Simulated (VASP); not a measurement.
Shape and ions are relaxed at each volume.

Energy against volume of AlB$_{2}$ (AlB2 type). These are PBE GGA with D3 dispersion (Becke-Johnson damping), VASP's PBE PAW potentials (set 64) (plane waves; VASP 6.6.1) values and carry that method's errors.

```csv
V (Å³/atom),E (eV/atom)
7.813,-6.04257
8.062,-6.05793
8.312,-6.06293
8.561,-6.05892
8.810,-6.04773
```

Fit a third-order Birch-Murnaghan equation of state.

```
Item                                           Result
---------------------------------------  ------------
volume per atom                          8.32 Å³/atom
bulk modulus                                  187 GPa
pressure derivative of the bulk modulus          4.98
```

The compound is AlB2 in the AlB2 type structure. It was relaxed first.
